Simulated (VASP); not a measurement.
# Interfaces in Hf/AlN/TaC, part 3 of 3

Wanted: work functions of both faces and the states inside the barrier.

VASP 6.6.1; PBE; plane waves and PAW (Hf, N, Al, Ta, C).

So far. Step 2 (Surface relaxation): The run ended after 44 ionic steps, 1.660 eV below its first step, once the forces on the free atoms met EDIFFG = -0.03.

## 3. Potential and states of the slab (continued)

The planar average of the electrostatic potential oscillates, so the rows of the table below give means over windows of 2.56 Å about each position, cut where the curve ends. Its maxima inside the range that stand out by 2 % of the span (Å: eV): 9.5: -1.45, 11.9: -0.499, 14.5: -0.104, 17.2: -0.110, 19.6: 0.302, 22.2: 0.728, 24.8: 0.779, 26.6: -8.83, 27.9: -4.39. Its minima: 8.2: -9.53, 10.6: -9.33, 13.2: -9.32, 15.9: -9.63, 18.3: -16.5, 20.8: -15.6, 23.5: -14.5, 26.3: -9.34, 26.9: -9.81, 29.4: -9.63.

Zero at the Fermi level. The planar average of the electrostatic potential by height; means over each step:

| height (Å) | planar average of the electrostatic potential (eV) |
| --- | --- |
| 1.28 | 5.55 |
| 3.84 | 4.30 |
| 6.40 | 1.70 |
| 8.96 | -5.73 |
| 11.52 | -5.06 |
| 14.08 | -4.78 |
| 16.64 | -5.85 |
| 19.20 | -7.85 |
| 21.76 | -7.22 |
| 24.32 | -6.02 |
| 26.88 | -7.71 |
| 29.44 | -5.12 |
| 32.00 | 6.62 |
| 34.56 | 6.78 |
| 37.12 | 6.78 |

Density of states in the PAW spheres, an atom over height of the layer and energy from the Fermi level.

Values in states/eV, 22 rows by 14 columns, each cell a mean:
```
1.16 0.62 1.04 1.11 0.07 0.02 0.02 0.01 0.07 0.03 0.99 0.06 0.23 0.13
1.31 0.67 1.05 0.94 0.06 0.01 0.01 0.02 0.09 0.03 1.22 0.08 0.31 0.21
0.97 0.67 0.96 0.59 0.04 0.01 0.01 0.01 0.06 0.02 0.59 0.08 0.44 0.32
0.94 1.02 1.22 0.64 0.04 0.01 0.02 0.02 0.12 0.03 0.56 0.12 1.12 0.82
1.06 1.23 0.80 0.67 0.03 0.01 0.04 0.02 0.17 0.03 0.76 0.12 1.09 0.68
0.68 0.71 0.57 0.54 0.02 0.01 0.05 0.03 0.24 0.07 1.04 0.08 0.94 0.44
0.46 0.60 0.61 0.54 0.05 0.01 0.07 0.01 0.26 0.05 0.73 0.05 0.59 0.24
0.58 0.72 0.66 0.77 0.17 0.01 0.29 0.02 0.50 0.05 0.11 0.01 0.19 0.08
0.60 0.67 0.57 0.66 0.35 0.03 0.76 0.06 0.70 0.10 0.12 0.03 0.60 0.23
0.46 0.54 0.41 0.41 0.55 0.07 1.01 0.11 0.70 0.12 0.30 0.08 1.19 0.42
0.38 0.54 0.44 0.46 0.77 0.11 0.95 0.15 0.64 0.12 0.58 0.33 0.78 0.20
0.20 0.23 0.22 0.43 0.87 0.13 0.71 0.16 0.60 0.11 1.15 0.79 0.80 0.08
0.17 0.18 0.19 0.37 0.74 0.14 0.49 0.12 0.47 0.11 1.06 0.68 0.70 0.06
0.18 0.19 0.23 0.29 0.56 0.12 0.29 0.08 0.32 0.08 0.78 0.48 0.51 0.06
0.08 0.08 0.08 0.21 0.41 0.10 0.26 0.09 0.31 0.09 0.60 0.34 0.38 0.07
0.09 0.12 0.08 0.23 0.43 0.11 0.28 0.08 0.24 0.08 0.52 0.26 0.27 0.05
0.06 0.10 0.08 0.18 0.27 0.08 0.23 0.07 0.27 0.12 0.65 0.30 0.32 0.05
0.04 0.06 0.05 0.13 0.23 0.10 0.38 0.18 0.51 0.25 0.46 0.18 0.21 0.04
0.03 0.06 0.06 0.12 0.36 0.19 0.46 0.25 0.34 0.16 0.13 0.04 0.05 0.01
0.01 0.01 0.02 0.10 0.37 0.20 0.22 0.11 0.12 0.05 0.03 0.01 0.01 0.00
0.00 0.00 0.00 0.05 0.24 0.14 0.09 0.04 0.03 0.01 0.00 0.00 0.00 0.00
0.00 0.00 0.00 0.01 0.07 0.04 0.03 0.01 0.01 0.00 0.00 0.00 0.00 0.00
```
Columns: height of the layer (Å) from 8.2 to 29.7 (not evenly spaced); rows upwards: energy from the Fermi level (eV) from -7.9 to 0.5.

Electrostatic potential energy in the ca plane at fractional y = 0.667, with atoms of Hf and N and Al and Ta and C within 0.2 Å of it. With pseudopotentials it is smooth inside the atoms' cores, unlike the true potential.

Ten even steps from '0' (-45 eV) to '9' (8 eV), each cell a mean:
```
88888888887777888777889888888887667899999999
88888888887777888777789988888887667899999999
88887788888778898888888876678887777899999999
88762257865788999888888754457888887568999999
88620016500389999998888643346788872216999999
88610016500289999998888643346789872316999999
88752147854789999988888754456888886458999999
88877778888888898888888876677887777889999999
```
Columns run along c (16.0 Å, from fractional 0.45 to 0.87 of the cell; values clipped at the 3rd and 97th percentile), rows up along a (3.2 Å). Atoms in or near the plane, at fractional coordinates: N at (0.54, 0.33), Al at (0.49, 0.33), Ta at (0.69, 0.33), C at (0.79, 0.33).

Valence density in the ca plane at fractional y = 0.667, with atoms of Hf and N and Al and Ta and C within 0.2 Å of it. It is the smooth field of the valence electrons, not physical close to the nuclei.

Ten steps, logarithmic in the rise over the least value, from '0' (0.0 e/Å³) to '9' (3.4 e/Å³), each cell a mean:
```
32233433345665433333445555454443210000000000
32233333345665433333445555554443210000000000
33345543334554333334455554445555321000000000
34568864322333333345555544445777531000000000
25689985321222223345555443346788631000000000
25689985321222223345555443346788641000000000
34578864322333333345555444446777531000000000
33455554334444333334455554445555321000000000
```
Columns run along c (16.0 Å, from fractional 0.50 to 0.92 of the cell), rows up along a (3.2 Å). Atoms in or near the plane, at fractional coordinates: N at (0.54, 0.33), Ta at (0.69, 0.33), C at (0.79, 0.33).

ELF in the ca plane at fractional y = 0.667, with atoms of Hf and N and Al and Ta and C within 0.2 Å of it. It is the smooth field of the valence electrons, not physical close to the nuclei.

Ten even steps from '0' (0.00) to '9' (0.86), each cell a mean:
```
41123431257998435653346875211233322000000000
41123321257998435654457875211122211100000000
32357873124676335532124664223688752000000000
14789995111232223310001343247999874400000000
07995697200001123210000122357635875100000000
17994597200000123210000122357525874310000000
14899996101122223310001233247999874100000000
32468873124675334431124564224788753110000000
```
Columns run along c (16.0 Å, from fractional 0.50 to 0.92 of the cell), rows up along a (3.2 Å). Atoms in or near the plane, at fractional coordinates: N at (0.54, 0.33), Ta at (0.69, 0.33), C at (0.79, 0.33).

The map of layer states is cut here 0.5 eV above the Fermi level, so it leaves out the states above that.

The vacuum level lies 6.78 eV above the Fermi level at the upper face; the two faces differ by 2.47 eV, the step that the slab's dipole of 0.121 e·Å makes.

VASP counts the dipole in electrons times Å, so a positive number points the physical dipole along −c.

The program found no field-free point at its default tolerance, and its printed vacuum level lies off the flat part of the planar average, by 0.00 eV at the upper face; the levels here are read from the flat part.

On this mesh the fine structure of the density of states is sampling noise, and high empty states may be cut by the number of bands.

## 4. Putting the energies together

This step: slab, PBE; plane waves and PAW (VASP 6.6.1).

This step runs nothing: it gathers the runs above.

## 5. Summary of results

| Property | Result |
| --- | --- |
| work function of the clean slab | 6.78 eV |
| work function of the lower face | 4.31 eV |

**Reading.** The work function is 6.78 eV at the upper face and 4.31 eV at the lower. At the Fermi level the layers hold between 0.011 and 1.2 states/eV an atom; the least lies at a height of 20.4 Å. The atom that ends on top (C) moved inwards by 0.11 Å, counted from the mean of all atoms. Spin-orbit coupling is left out, which matters for the heavy elements here. The cell in the plane was kept as given and was not relaxed here.

Wall times in the study that this comes from, which may hold more runs than are used here (VASP, PBE, Hf4Ta2Al3C2N3, 14 atoms, k-mesh 9×9×1, cutoff 400 eV), all on 4 MPI ranks of Intel Xeon 6975P-C (Granite Rapids), shared host:

| run | wall time |
| --- | --- |
| relaxation of atoms | 3.7 min |
| SCF and DOS | 36 s |

[Lines on the potential files, build, host, timing and source positions are cut from VASP's logs without a mark.]

[Logs are printed without paths, hosts, clocks, repeated set-up lines and the standing remarks that a program may print on its own settings, such as how far it seeks lower states.]

[Hosts, paths, dates, database ids (printed as entryN), source tags and the programs' standing remarks are cut or masked in the printed files.]

[Runs that stopped without an error message from VASP are left out.]

[In band tables of VASP the shares of atoms and orbitals are scaled to a sum of 1 inside the atoms' spheres.]
